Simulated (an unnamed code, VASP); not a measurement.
# Cross-check of Os3C2 (graphene on Os) between VASP and the unnamed code

Aim: how closely do two programs agree when they are given the same cell, functional and k mesh? The structure shown is the end of the VASP relaxation below.

Calculated with the unnamed code; plane waves, with VASP 6.6.1 beside it; single point at PBE with D3(BJ).

## Step 1: Set-up

The cell holds 20 atoms: 12 Os and 8 C. Cell: a = 4.926 Å, b = 4.926 Å, c = 26.290 Å, α = 90.0°, β = 90.0°, γ = 120.0°. It derives from C. As first built, before any earlier steps moved the atoms (in the runner's words): graphene on 4 layers of Os, the metal strained to the sheet. Vacuum lies along c.

## Step 2: VASP: relaxation, PBE with D3(BJ)

This run makes the geometry at which the two programs are then compared.

Lines of VASP's logs that name or quote its potential files are left out.

Contents of INCAR:

```
SYSTEM = Os3C2
PREC = Normal
ENCUT = 400
EDIFF = 1E-05
NELM = 120
ISMEAR = 1
SIGMA = 0.1
LREAL = Auto
ALGO = Fast
GGA = PE
IVDW = 12
NBANDS = 84
LASPH = .TRUE.
LORBIT = 11
LWAVE = .FALSE.
LCHARG = .FALSE.
KPAR = 4
IBRION = 2
NSW = 50
ISIF = 2
EDIFFG = -0.03
POTIM = 0.5
MAXMIX = 40
IDIPOL = 3
LDIPOL = .TRUE.
DIPOL = 0.5 0.5 0.517
```

Contents of POSCAR:

```
Os3C2
1.0
    4.9263516950      0.0000000000      0.0000000000
   -2.4631758470      4.2663457160      0.0000000000
    0.0000000000      0.0000000000     26.2904568410
Os C
12 8
Selective dynamics
Direct
    0.0000000000      0.0000000000      0.3042929250  F F F
    0.3333330000      0.6666670000      0.3042929250  F F F
    0.6666670000      0.3333330000      0.3042929250  F F F
    0.3333333330      0.3333333330      0.3840488210  F F F
    0.6666663330      0.0000003330      0.3840488210  F F F
    0.0000003330      0.6666663330      0.3840488210  F F F
    0.0000000000      0.0000000000      0.4644765430  T T T
    0.3333330000      0.6666670000      0.4644765430  T T T
    0.6666670000      0.3333330000      0.4644765430  T T T
    0.3333333330      0.3333333330      0.5421536700  T T T
    0.6666663330      0.0000003330      0.5421536700  T T T
    0.0000003330      0.6666663330      0.5421536700  T T T
    0.1666666670      0.3333333330      0.6562635170  T T T
    0.1666666670      0.8333333330      0.6562635170  T T T
    0.6666666670      0.3333333330      0.6562635170  T T T
    0.6666666670      0.8333333330      0.6562635170  T T T
    0.3333333330      0.1666666670      0.6562635170  T T T
    0.3333333330      0.6666666670      0.6562635170  T T T
    0.8333333330      0.1666666670      0.6562635170  T T T
    0.8333333330      0.6666666670      0.6562635170  T T T
```

Contents of KPOINTS:

```
Automatic mesh
0
Gamma
6 6 1
0 0 0
```

PAW data sets: Os and C (PBE family, release 64).

On the command line:

```console
$ mpirun -np 4 vasp_std
```

Numbers of over 12 decimals in the logs are rounded to 6 here.

The program printed:

```text
[banner, memory and clock lines left out]
running    4 mpi-ranks, on    1 nodes
 distrk:  each k-point on    1 cores,    4 groups
 distr:  one band on    1 cores,    1 groups

 POSCAR found type information on POSCAR OsC
 POSCAR found :  2 types and      20 ions
 LDA part: xc-table for (Slater+PW92), standard interpolation
 POSCAR, INCAR and KPOINTS ok, starting setup
 FFT: planning ... GRIDC
 FFT: planning ... GRID_SOFT
 FFT: planning ... GRID
 WAVECAR not read
 entering main loop
       N       E                     dE             d eps       ncg     rms          rms(c)
DAV:   1     0.844782539234E+03    0.84478E+03   -0.47986E+04  1176   0.107E+03
DAV:   2    -0.102717654748E+03   -0.94750E+03   -0.86366E+03  1424   0.373E+02
DAV:   3    -0.211285875148E+03   -0.10857E+03   -0.10365E+03  1496   0.111E+02
DAV:   4    -0.217082630167E+03   -0.57968E+01   -0.56043E+01  1632   0.248E+01
DAV:   5    -0.217323912916E+03   -0.24128E+00   -0.23835E+00  1800   0.443E+00    0.485E+01
RMM:   6    -0.337483378339E+03   -0.12016E+03   -0.99810E+01  1317   0.225E+01    0.677E+01
RMM:   7    -0.224544639933E+03    0.11294E+03   -0.50456E+01  1207   0.221E+01    0.379E+01
RMM:   8    -0.260002771404E+03   -0.35458E+02   -0.69349E+01  1320   0.204E+01    0.449E+01
RMM:   9    -0.204645075162E+03    0.55358E+02   -0.27705E+01  1233   0.160E+01    0.171E+01
RMM:  10    -0.201298381257E+03    0.33467E+01   -0.10935E+01  1217   0.107E+01    0.135E+01
RMM:  11    -0.200032711038E+03    0.12657E+01   -0.31379E+00  1272   0.611E+00    0.979E+00
RMM:  12    -0.199886046744E+03    0.14666E+00   -0.10782E+00  1359   0.218E+00    0.868E+00
RMM:  13    -0.200042453467E+03   -0.15641E+00   -0.66558E-01  1235   0.221E+00    0.699E+00
RMM:  14    -0.199824420718E+03    0.21803E+00   -0.24260E-01  1245   0.143E+00    0.434E+00
[...]
RMM:  27    -0.199407964924E+03   -0.99131E-04   -0.80603E-05  1042   0.231E-02    0.258E-02
RMM:  28    -0.199408077719E+03   -0.11280E-03   -0.10689E-04  1066   0.210E-02    0.238E-02
RMM:  29    -0.199408180829E+03   -0.10311E-03   -0.22601E-05   774   0.135E-02    0.258E-02
RMM:  30    -0.199408273099E+03   -0.92270E-04   -0.34717E-05   823   0.118E-02    0.131E-02
RMM:  31    -0.199408296826E+03   -0.23727E-04   -0.61148E-06   722   0.721E-03    0.628E-03
RMM:  32    -0.199408313009E+03   -0.16182E-04   -0.28874E-06   644   0.487E-03    0.474E-03
RMM:  33    -0.199408327626E+03   -0.14617E-04   -0.17336E-06   562   0.383E-03    0.491E-03
RMM:  34    -0.199408333805E+03   -0.61795E-05   -0.15418E-06   550   0.340E-03
   1 F= -.20630809E+03 E0= -.20631291E+03  d E =-.206308E+03
[... from here on, the cycles between the ionic steps are left out ...]
   2 F= -.20631658E+03 E0= -.20632107E+03  d E =-.849723E-02
  26 F= -.20641655E+03 E0= -.20642109E+03  d E =-.383706E-02
  27 F= -.20641667E+03 E0= -.20642122E+03  d E =-.394937E-02
  28 F= -.20641800E+03 E0= -.20642253E+03  d E =-.133348E-02
  29 F= -.20641912E+03 E0= -.20642363E+03  d E =-.245755E-02
  30 F= -.20641912E+03 E0= -.20642365E+03  d E =-.245802E-02
  31 F= -.20641938E+03 E0= -.20642392E+03  d E =-.250656E-03
  32 F= -.20641984E+03 E0= -.20642441E+03  d E =-.712118E-03
  33 F= -.20641963E+03 E0= -.20642427E+03  d E =-.504840E-03
  34 F= -.20641993E+03 E0= -.20642453E+03  d E =-.805142E-03
  35 F= -.20642011E+03 E0= -.20642471E+03  d E =-.180698E-03
  36 F= -.20642018E+03 E0= -.20642478E+03  d E =-.250108E-03
  37 F= -.20642031E+03 E0= -.20642490E+03  d E =-.133229E-03
 ZBRENT: can't locate minimum, use default step
 trial-energy change:   -0.000133  1 .order   -0.000132   -0.000139   -0.000126
 step:   1.0943(harm=  2.8632)  dis= 0.00374  next Energy=  -206.420907 (dE=-0.727E-03)
 bond charge predicted
       N       E                     dE             d eps       ncg     rms          rms(c)
DAV:   1    -0.199616152555E+03   -0.11226E-02   -0.11393E-01  1176   0.103E+00    0.486E-02
RMM:   2    -0.199616142452E+03    0.10103E-04   -0.11902E-03  1191   0.133E-01    0.263E-02
RMM:   3    -0.199616156446E+03   -0.13994E-04   -0.25172E-04  1273   0.471E-02    0.214E-02
RMM:   4    -0.199616167753E+03   -0.11307E-04   -0.29918E-05   793   0.181E-02    0.218E-02
RMM:   5    -0.199616167116E+03    0.63793E-06   -0.77297E-06   712   0.997E-03
  38 F= -.20642058E+03 E0= -.20642511E+03  d E =-.396799E-03
 curvature:  -1.66 expect dE=-0.454E-03 dE for cont linesearch -0.847E-04
 trial: gam= 0.02944 g(F)=  0.273E-03 g(S)=  0.000E+00 ort = 0.237E-03 (trialstep = 0.438E+00)
 search vector abs. value=  0.288E-03
 reached required accuracy - stopping structural energy minimisation
```

Parts of OUTCAR (step 2):

```text
ion  position               nearest neighbor table
   1  0.000  0.000  0.304-   4 2.66   6 2.66   5 2.66   3 2.84   2 2.84   2 2.84   3 2.84   3 2.84
                             2 2.84
   2  0.333  0.667  0.304-   6 2.66   5 2.66   4 2.66   1 2.84   3 2.84   3 2.84   1 2.84   1 2.84
                             3 2.84
   3  0.667  0.333  0.304-   5 2.66   6 2.66   4 2.66   1 2.84   2 2.84   2 2.84   1 2.84   1 2.84
                             2 2.84
   4  0.333  0.333  0.384-   1 2.66   2 2.66   3 2.66   7 2.68   8 2.68   9 2.68   6 2.84   5 2.84
                             6 2.84   5 2.84   5 2.84   6 2.84
   5  0.667  0.000  0.384-   3 2.66   2 2.66   1 2.66   9 2.68   8 2.68   7 2.68   4 2.84   6 2.84
                             6 2.84   4 2.84   4 2.84   6 2.84
   6  0.000  0.667  0.384-   2 2.66   3 2.66   1 2.66   8 2.68   9 2.68   7 2.68   4 2.84   5 2.84
                             5 2.84   4 2.84   4 2.84   5 2.84
   7  0.000  0.000  0.464-  10 2.62  12 2.62  11 2.62   4 2.68   6 2.68   5 2.68   9 2.84   8 2.84
                             8 2.84   9 2.84   9 2.84   8 2.84
   8  0.333  0.667  0.464-  12 2.62  11 2.62  10 2.62   6 2.68   5 2.68   4 2.68   7 2.84   9 2.84
                             9 2.84   7 2.84   7 2.84   9 2.84
   9  0.667  0.333  0.464-  11 2.62  12 2.62  10 2.62   5 2.68   6 2.68   4 2.68   7 2.84   8 2.84
                             8 2.84   7 2.84   7 2.84   8 2.84
  10  0.333  0.333  0.542-   7 2.62   8 2.62   9 2.62  11 2.84  12 2.84  12 2.84  11 2.84  11 2.84
                            12 2.84
  11  0.667  0.000  0.542-   9 2.62   8 2.62   7 2.62  10 2.84  12 2.84  12 2.84  10 2.84  10 2.84
                            12 2.84
  12  0.000  0.667  0.542-   8 2.62   9 2.62   7 2.62  10 2.84  11 2.84  11 2.84  10 2.84  10 2.84
                            11 2.84
  13  0.167  0.333  0.656-  17 1.42  18 1.42  19 1.42
  14  0.167  0.833  0.656-  18 1.42  17 1.42  20 1.42
  15  0.667  0.333  0.656-  19 1.42  20 1.42  17 1.42
  16  0.667  0.833  0.656-  20 1.42  19 1.42  18 1.42
  17  0.333  0.167  0.656-  13 1.42  14 1.42  15 1.42
  18  0.333  0.667  0.656-  14 1.42  13 1.42  16 1.42
  19  0.833  0.167  0.656-  15 1.42  16 1.42  13 1.42
  20  0.833  0.667  0.656-  16 1.42  15 1.42  14 1.42

  LATTYP: Found a hexagonal cell.
 ALAT       =     4.9263516950
 C/A-ratio  =     5.3366991374

 Subroutine GETGRP returns: Found  6 space group operations
 (whereof  6 operations were pure point group operations)

The static configuration has the point symmetry C_3v.

 Found      7 irreducible k-points:

   k-points           NKPTS =      7   k-points in BZ     NKDIM =      7   number of bands    NBANDS=     84

   dimension x,y,z NGX =    24 NGY =   24 NGZ =  140
   dimension x,y,z NGXF=    48 NGYF=   48 NGZF=  280

   ENCUT  =  400.0 eV  29.40 Ry    5.42 a.u.   8.03  8.03 42.87*2*pi/ulx,y,z

   NELECT =     128.0000    total number of electrons

 k-points in reciprocal lattice and weights: Automatic mesh
   0.00000000  0.00000000  0.00000000       0.028
   0.16666667 -0.00000000  0.00000000       0.167
   0.33333333 -0.00000000  0.00000000       0.167
   0.50000000 -0.00000000  0.00000000       0.083
   0.16666667  0.16666667  0.00000000       0.167
   0.33333333  0.16666667  0.00000000       0.333
   0.33333333  0.33333333  0.00000000       0.056

 Edisp (eV)   -6.80529

 dipolmoment           0.000000      0.000000     -0.105080 electrons x Angstroem

 average (electrostatic) potential at core
       1 -51.6511       2 -51.6527       3 -51.6527       4 -52.1322       5 -52.1323
       6 -52.1323       7 -52.1646       8 -52.1556       9 -52.1556      10 -51.6363
      11 -51.6363      12 -51.6363      13 -54.6844      14 -54.6844      15 -54.6487
      16 -54.6844      17 -54.6844      18 -54.6487      19 -54.6844      20 -54.6844

 E-fermi :   0.7913

 k-point     1 :       0.0000    0.0000    0.0000
  band No.  band energies     occupation
    ...
     60      -0.2455      2.00000
     61      -0.2455      2.00000
     62       0.3584      2.00000
     63       0.3584      2.00000
     64       0.5794      2.01069
     65       1.0306     -0.00368
     66       1.0306     -0.00368
     67       1.4797     -0.00000
     68       1.4797     -0.00000
     69       1.5752     -0.00000
    ...

 k-point     2 :       0.1667   -0.0000    0.0000
  band No.  band energies     occupation
    ...
     61      -0.2672      2.00000
     62       0.2281      2.00000
     63       0.2996      2.00000
     64       0.3903      2.00000
     65       0.5626      2.00569
     66       0.9990     -0.01234
     67       1.3369     -0.00000
     68       1.3459     -0.00000
     69       1.4739     -0.00000
     70       1.5954     -0.00000
    ...

 k-point     3 :       0.3333   -0.0000    0.0000
  band No.  band energies     occupation
    ...
     61       0.1812      2.00000
     62       0.2756      2.00000
     63       0.4585      2.00003
     64       0.5621      2.00557
     65       0.7371      1.78398
     66       0.9255     -0.06731
     67       1.0750     -0.00045
     68       1.1032     -0.00009
     69       1.6571     -0.00000
     70       1.8708     -0.00000
    ...

 Edisp (eV)   -6.80441

  Total     -40.23616   -40.23616    -4.72905    -0.00000     0.00000    -0.00000
  in kB    -116.66686  -116.66686   -13.71213    -0.00000     0.00000    -0.00000
  external pressure =      -82.35 kB  Pullay stress =        0.00 kB

  energy-cutoff  :      400.00
  volume of cell :      552.56
      direct lattice vectors                 reciprocal lattice vectors
     4.926351695  0.000000000  0.000000000     0.202989973  0.117196316  0.000000000
    -2.463175847  4.266345716  0.000000000     0.000000000  0.234392632  0.000000000
     0.000000000  0.000000000 26.290456841     0.000000000  0.000000000  0.038036616

 POSITION                                       TOTAL-FORCE (eV/Angst)
 -----------------------------------------------------------------------------------
      0.00000      0.00000      8.00000        -0.000000     -0.000000      0.745895
     -0.00000      2.84423      8.00000         0.000000     -0.000000      0.748399
      2.46318      1.42211      8.00000        -0.000000     -0.000000      0.748399
      0.82106      1.42212     10.09682         0.010176      0.017625     -0.794385
      3.28423      0.00000     10.09682        -0.020352     -0.000000     -0.794385
     -1.64211      2.84423     10.09682         0.010176     -0.017625     -0.794385
     -0.00000      0.00000     12.20136         0.000000     -0.000000     -0.024851
     -0.00000      2.84423     12.21097         0.000000     -0.000000     -0.001318
      2.46318      1.42211     12.21097        -0.000000     -0.000000     -0.001318
      0.81504      1.41169     14.24755         0.010365      0.017952      0.006716
      3.29627      0.00000     14.24755        -0.020729     -0.000000      0.006716
     -1.64813      2.85465     14.24755         0.010365     -0.017952      0.006716
      0.00052      1.42304     17.48814        -0.009249      0.005890      0.015930
     -1.23105      3.55438     17.48814         0.009726      0.005065      0.015930
      2.46318      1.42212     17.49903         0.000000     -0.000000      0.026113
      1.23053      3.55528     17.48814        -0.000476     -0.010955      0.015930
      1.23213      0.71197     17.48814         0.009726     -0.005065      0.015930
     -0.00000      2.84423     17.49903        -0.000000     -0.000000      0.026113
      3.69371      0.71107     17.48814        -0.000476      0.010955      0.015930
      2.46370      2.84331     17.48814        -0.009249     -0.005890      0.015930
 -----------------------------------------------------------------------------------
    total drift:                               -0.000014     -0.000024      0.005430

  FREE ENERGIE OF THE ION-ELECTRON SYSTEM (eV)
  ---------------------------------------------------
  free  energy   TOTEN  =      -206.4205765495 eV

  energy  without entropy=     -206.4341890798  energy(sigma->0) =     -206.42511406

 reached required accuracy - stopping structural energy minimisation

 vacuum level on the upper side and lower side of the slab         4.866         5.773

 total charge
# of ion       s       p       d       tot
------------------------------------------
    1        0.616   0.523   5.857   6.997
    2        0.616   0.523   5.857   6.996
    3        0.616   0.523   5.857   6.996
    4        0.634   0.718   5.946   7.298
    5        0.634   0.718   5.946   7.298
    6        0.634   0.718   5.946   7.298
    7        0.644   0.740   5.968   7.352
    8        0.642   0.736   5.966   7.344
    9        0.642   0.736   5.966   7.344
   10        0.628   0.539   5.908   7.075
   11        0.628   0.539   5.908   7.075
   12        0.628   0.539   5.908   7.075
   13        0.868   1.790   0.000   2.658
   14        0.868   1.790   0.000   2.658
   15        0.868   1.794   0.000   2.662
   16        0.868   1.790   0.000   2.658
   17        0.868   1.790   0.000   2.658
   18        0.868   1.794   0.000   2.662
   19        0.868   1.790   0.000   2.658
   20        0.868   1.790   0.000   2.658
--------------------------------------------------
tot         14.501  21.881  71.033 107.415

[... 3 further parts left out ...]
```

CONTCAR:

```
Os3C2
   1.00000000000000
     4.9263516950000001    0.0000000000000000    0.0000000000000000
    -2.4631758470000000    4.2663457160000000    0.0000000000000000
     0.0000000000000000    0.0000000000000000   26.2904568410000010
  Os              C
    12     8
Selective dynamics
Direct
     0.0000000000000000    0.0000000000000000    0.3042929249999986   F   F   F
     0.3333330000000032    0.6666669999999968    0.3042929249999986   F   F   F
     0.6666669999999968    0.3333330000000032    0.3042929249999986   F   F   F
     0.3333333329999988    0.3333333329999988    0.3840488210000004   F   F   F
     0.6666663330000020    0.0000003330000027    0.3840488210000004   F   F   F
     0.0000003330000027    0.6666663330000020    0.3840488210000004   F   F   F
     0.0000000000000000    0.0000000000000000    0.4640985063030724   T   T   T
     0.3333330000000032    0.6666669999999968    0.4644639143525977   T   T   T
     0.6666669999999968    0.3333330000000032    0.4644639143525977   T   T   T
     0.3308907537938576    0.3308907537938575    0.5419284670252864   T   T   T
     0.6691089122061430    0.0000003330000027    0.5419284670252864   T   T   T
     0.0000003330000027    0.6691089122061430    0.5419284670252864   T   T   T
     0.1668802782908467    0.3335492844719545    0.6651897167803987   T   T   T
     0.1666690071811113    0.8331197217091533    0.6651897167803987   T   T   T
     0.6666666670000012    0.3333333329999988    0.6656040446300511   T   T   T
     0.6664507155280452    0.8333309928188886    0.6651897167803987   T   T   T
     0.3335492844719545    0.1668802782908467    0.6651897167803987   T   T   T
     0.3333333329999988    0.6666666670000012    0.6656040446300511   T   T   T
     0.8331197217091533    0.1666690071811113    0.6651897167803987   T   T   T
     0.8333309928188886    0.6664507155280452    0.6651897167803987   T   T   T
```

The run keeps the 6 symmetry operations of its start, so it cannot find a distortion of lower symmetry.

[end of part 1 of 2]

[Lines on the potential files, build, host, timing and source positions are cut from VASP's logs without a mark.]

[Logs are printed without paths, hosts, clocks, repeated set-up lines and the standing remarks that a program may print on its own settings, such as how far it seeks lower states.]

[Hosts, paths, dates, database ids (printed as entryN), source tags and the programs' standing remarks are cut or masked in the printed files.]
